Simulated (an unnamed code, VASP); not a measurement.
# Cross-check of HfO2 between VASP and the unnamed code, part 2 of 2

One calculation is typed for both programs; each brings its own data sets. How far apart do they land? The structure shown is the end of the unnamed-code relaxation below.

VASP 6.6.1 and the unnamed code.

So far: Starting point; the unnamed code: relaxation, PBE; VASP: single point, PBE, pair 1; Differences.

**6. VASP: single point, PBE, pair 2**

Level of this step: PBE; plane waves and PAW (Hf_pv, O) (VASP).

The same cell, functional and mesh now go to VASP, with its own data sets.

The input, INCAR:

```
SYSTEM = HfO2
PREC = Accurate
ENCUT = 520
EDIFF = 1E-06
NELM = 120
ISMEAR = 0
SIGMA = 0.01
LREAL = .FALSE.
ALGO = Normal
GGA = PE
NBANDS = 17
LASPH = .TRUE.
LORBIT = 11
LWAVE = .FALSE.
LCHARG = .FALSE.
ISIF = 2
LDIPOL = .TRUE.
IDIPOL = 3
DIPOL = 0.5 0.5 0.348
LVHAR = .TRUE.
GGA_COMPAT = .FALSE.
EFERMI = MIDGAP
NELMDL = -8
KPAR = 2
```

The input, POSCAR:

```
HfO2
1.0
    3.1805079903      0.0000000000      0.0000000000
   -1.5902539951      2.7003928594      0.0000000000
    0.0000000000      0.0000000000     28.7000000000
Hf O
1 2
Direct
    0.3330536546      0.6661073092      0.3484320557
    0.6668065060      0.3336130120      0.3888800442
    0.6668065060      0.3336130120      0.3079840671
```

The input, KPOINTS:

```
Automatic mesh
0
Gamma
12 12 1
0 0 0
```

Potentials, in the order of the species: Hf_pv and O (PBE family, release 64).

The run is started by

```console
mpirun -np 2 vasp_std
```

Numbers of over 12 decimals in the logs are rounded to 6 here.

The log of the run:

```text
[... set-up lines as in an earlier step ...]
 entering main loop
       N       E                     dE             d eps       ncg     rms          rms(c)
DAV:   1     0.143709213332E+03    0.14371E+03   -0.10309E+04  1814   0.961E+02
DAV:   2    -0.133287370135E+02   -0.15704E+03   -0.15092E+03  2027   0.215E+02
DAV:   3    -0.334587548863E+02   -0.20130E+02   -0.20060E+02  1801   0.812E+01
DAV:   4    -0.338040544547E+02   -0.34530E+00   -0.34419E+00  2252   0.116E+01
[...]
DAV:  24    -0.281156476312E+02   -0.12500E-05   -0.19858E-08  1302   0.442E-04    0.117E-04
DAV:  25    -0.281156487276E+02   -0.10964E-05   -0.24108E-08  1346   0.404E-04    0.198E-04
DAV:  26    -0.281156490023E+02   -0.27470E-06   -0.33388E-09  1084   0.196E-04
   1 F= -.28115649E+02 E0= -.28115649E+02  d E =0.000000E+00
```

OUTCAR, selected parts (step 6):

```text
  Total       -2.2080306     -1.3242598     -0.3974321     -0.0000000      0.0000000      0.0000000
  in kB      -14.3519309     -8.6075279     -2.5832605     -0.0000000      0.0000000      0.0000000
  external PRESSURE =      -8.5142398 kB  Pullay stress =       0.0000000 kB

 POSITION                                       TOTAL-FORCE (eV/Angst)
 -----------------------------------------------------------------------------------
      0.00000      1.79875     10.00000         0.000000      0.007005      0.000000
      1.59025      0.90089     11.16086        -0.000000     -0.003503     -0.149941
      1.59025      0.90089      8.83914        -0.000000     -0.003503      0.149941
 -----------------------------------------------------------------------------------
    total drift:                                0.000000     -0.000039      0.000024

  FREE ENERGIE OF THE ION-ELECTRON SYSTEM (eV)
  ---------------------------------------------------
  free  energy   TOTEN  =       -28.1156490023 eV

  energy  without entropy=      -28.1156490023  energy(sigma->0) =      -28.11564900

[... 1 part as in an earlier step ...]

[... 2 further parts left out ...]
[key lines of the parts left out:]
E-fermi :  -5.4664
```

The run ends at a pressure of -0.85 GPa, with forces up to 0.15 eV/Å.

**7. Side by side**

What differs besides the data sets and the points named for the pairs above, as far as they apply: the data sets hold 38 valence electrons in the unnamed code (on its PAW soft_1 files) and 22 in VASP. Total energies have different zeros and are not compared.

Both answers:

```csv
quantity,unnamed code,VASP,difference
gap on the k mesh (eV),1.969,1.933,+0.036
```

Forces (eV/Å; atoms numbered as in POSCAR):

```csv
atom,"unnamed code x, y, z","VASP x, y, z"
Hf1,"0.000, 0.000, 0.000","0.000, 0.007, 0.000"
O2,"0.000, 0.000, 0.000","0.000, -0.004, -0.150"
O3,"0.000, 0.000, 0.000","0.000, -0.004, 0.150"
```

The forces differ by 71 meV/Å r.m.s., where the r.m.s. force is 0.000 eV/Å in the unnamed code and 0.071 eV/Å in VASP: the atoms lie near their places of rest in the unnamed code, so a percentage would say little (all taken over all components). A gap on the mesh is an upper bound, since the band edges may lie between its points; neither run holds spin-orbit coupling, which can move the band edges of a compound of Hf. Where the cell holds vacuum, a pressure given here is an average over it and none of the material.

**8. The unnamed code: relaxation, PBE**

This run makes the geometry at which the two programs are then compared.

The structure compared here is the end of the unnamed-code relaxation.

The input, input.yaml:

```yaml
crystal:
  lattice:
    - [3.2428708921, 0.0, 0.0]
    - [-1.621435446, 2.7003928594, 0.0]
    - [0.0, 0.0, 28.7]
  atoms:
    - { symbol: Hf, position: [0.3330388392, 0.6660776784, 0.3484320557] }
    - { symbol: O, position: [0.6668139137, 0.3336278274, 0.3888114223] }
    - { symbol: O, position: [0.6668139137, 0.3336278274, 0.3080526892] }
  periodic: [true, true, false]
kpoints:
  mp_grid: { grid: [12, 12, 1] }
hamiltonian:
  xc: pbe
  pseudopotentials: { kind: paw, paw: { folder: soft_1 } }
scf:
  occupations: { method: fixed }
output:
  forces: true
  stress: true
  eigenvalues: true
relax:
  adjacent_minimum: "off"
  f_tol: 0.001
  max_steps: 60
```

The run is started by

```console
dft run input.yaml --threads 4 --pin off --max-ram 16384MiB --backend cpu --events-out ev --progress --plain --runs-dir out
```

The log of the run:

```text
[...]
Crystal: 3 atoms, lattice volume = 251.327 Å³
Basis set: ecut = 420 eV, 4939 PW (Γ), exchange–correlation on 48×48×384 points (8 copies of the dense FFT grid, shifted against one another)
Bands: 23, of which v1, the nominal top of the filled ones, is band 19 counted from 1 (18 counted from 0)
Symmetry: 4 space group operations
[...]
--- Relaxed structure (5 steps of the walk, 5 accepted, 0 SCFs on fresh bases) ---
  F+E_penalty+E_count = -16860.14261232 eV   max|allowed force component| = 5.851e-5 eV/Å
  cell:  # Å, volume = 251.3266 Å³
    - [3.2428708921, -3.0022312379325855e-11, 0.0]
    - [-1.621435446025, 2.700393, 0.0]
    - [0.0, 0.0, 28.7]
  atoms:
    - { symbol: Hf, position: [0.333105, 0.666209, 0.348432] }
    - { symbol: O, position: [0.666781, 0.333562, 0.388749] }
    - { symbol: O, position: [0.666781, 0.333562, 0.308115] }
[key lines of the parts left out:]
SCF converged after 5 iterations
Free energy (F): -16860.142612 eV
Fermi energy:    -7.949958 eV
P = ½ c Tr σ = -4.4491 N/m
```

The job ended after 27 s (4 threads of Arm Neoverse V2, shared host; peak memory 0.64 GiB).

**9. VASP: single point, PBE, pair 3**

The same cell, functional and mesh now go to VASP, with its own data sets.

INCAR is that of step 6.

The input, POSCAR:

```
HfO2
1.0
    3.2428708921      0.0000000000      0.0000000000
   -1.6214354460      2.7003928594      0.0000000000
    0.0000000000      0.0000000000     28.7000000000
Hf O
1 2
Direct
    0.3331047383      0.6662094766      0.3484320557
    0.6667809642      0.3335619283      0.3887488773
    0.6667809642      0.3335619283      0.3081152340
```

KPOINTS is that of step 6.

The run is started by

```console
mpirun -np 2 vasp_std
```

The log of the run:

```text
[... set-up lines as in an earlier step ...]
 entering main loop
       N       E                     dE             d eps       ncg     rms          rms(c)
DAV:   1     0.143253389063E+03    0.14325E+03   -0.10161E+04  1822   0.953E+02
DAV:   2    -0.127668955290E+02   -0.15602E+03   -0.15001E+03  2065   0.212E+02
DAV:   3    -0.335038112986E+02   -0.20737E+02   -0.20668E+02  1776   0.807E+01
DAV:   4    -0.338677488884E+02   -0.36394E+00   -0.36279E+00  2290   0.117E+01
[...]
DAV:  24    -0.280594152050E+02   -0.10030E-05   -0.14606E-08  1180   0.419E-04    0.260E-04
DAV:  25    -0.280594165583E+02   -0.13532E-05   -0.45115E-08  1347   0.484E-04    0.225E-04
DAV:  26    -0.280594166644E+02   -0.10608E-06   -0.11920E-09  1065   0.151E-04
   1 F= -.28059417E+02 E0= -.28059417E+02  d E =0.000000E+00
```

Parts of OUTCAR (step 9):

```text
  Total       -3.7726108     -2.1163250     -0.3846244     -0.0000000      0.0000000      0.0000000
  in kB      -24.0499444    -13.4913196     -2.4519345     -0.0000000      0.0000000      0.0000000
  external PRESSURE =     -13.3310662 kB  Pullay stress =       0.0000000 kB

 POSITION                                       TOTAL-FORCE (eV/Angst)
 -----------------------------------------------------------------------------------
      0.00000      1.79903     10.00000         0.000000      0.015934      0.000000
      1.62144      0.90075     11.15709        -0.000000     -0.007967     -0.145216
      1.62144      0.90075      8.84291        -0.000000     -0.007967      0.145216
 -----------------------------------------------------------------------------------
    total drift:                               -0.000000     -0.000093      0.000025

  FREE ENERGIE OF THE ION-ELECTRON SYSTEM (eV)
  ---------------------------------------------------
  free  energy   TOTEN  =       -28.0594166644 eV

  energy  without entropy=      -28.0594166644  energy(sigma->0) =      -28.05941666

[... 1 part as in an earlier step ...]

[... 2 further parts left out ...]
[key lines of the parts left out:]
E-fermi :  -5.4222
```

The run ends at a pressure of -1.33 GPa, with forces up to 0.15 eV/Å.

**10. Side by side**

What differs besides the data sets and the points named for the pairs above, as far as they apply: the data sets hold 38 valence electrons in the unnamed code (on its PAW soft_1 files) and 22 in VASP. Total energies have different zeros and are not compared.

Compared:

```csv
quantity,unnamed code,VASP,difference
gap on the k mesh (eV),1.897,1.861,+0.036
```

Forces (eV/Å; atoms numbered as in POSCAR):

```csv
atom,"unnamed code x, y, z","VASP x, y, z"
Hf1,"0.000, 0.000, 0.000","0.000, 0.016, 0.000"
O2,"0.000, 0.000, 0.000","0.000, -0.008, -0.145"
O3,"0.000, 0.000, 0.000","0.000, -0.008, 0.145"
```

The forces differ by 69 meV/Å r.m.s., where the r.m.s. force is 0.000 eV/Å in the unnamed code and 0.069 eV/Å in VASP: the atoms lie near their places of rest in the unnamed code, so a percentage would say little (all taken over all components). A gap on the mesh is an upper bound, since the band edges may lie between its points; neither run holds spin-orbit coupling, which can move the band edges of a compound of Hf. Where the cell holds vacuum, a pressure given here is an average over it and none of the material.

**11. Summary of results**

- r.m.s. force difference (single point, PBE, pair 1): 74 meV/Å
- r.m.s. force difference (single point, PBE, pair 2): 71 meV/Å
- r.m.s. force difference (single point, PBE, pair 3): 69 meV/Å

**Reading.** The r.m.s. force difference is 74 meV/Å (single point, PBE, pair 1), beyond the 12 meV/Å picked in this series as the mark of a large difference. The data sets hold unlike numbers of valence electrons (38 in the unnamed code and 22 in VASP), so part of the differences may come from the potentials. What causes the difference of the single point, PBE, pair 1 pair stays open here. What causes the difference of the single point, PBE, pair 2 pair stays open here. What causes the difference of the single point, PBE, pair 3 pair stays open here. 14 further pairs of this series are not shown here. Such differences can come from data sets, numerical settings and the points named under the comparisons, not from the functional's error against experiment.

[Lines on the potential files, build, host, timing and source positions are cut from VASP's logs without a mark.]

[Logs are printed without paths, hosts, clocks, repeated set-up lines and the standing remarks that a program may print on its own settings, such as how far it seeks lower states.]

[Hosts, paths, dates, database ids (printed as entryN), source tags and the programs' standing remarks are cut or masked in the printed files.]

[VASP runs that did not converge can be left out without a line of their own.]
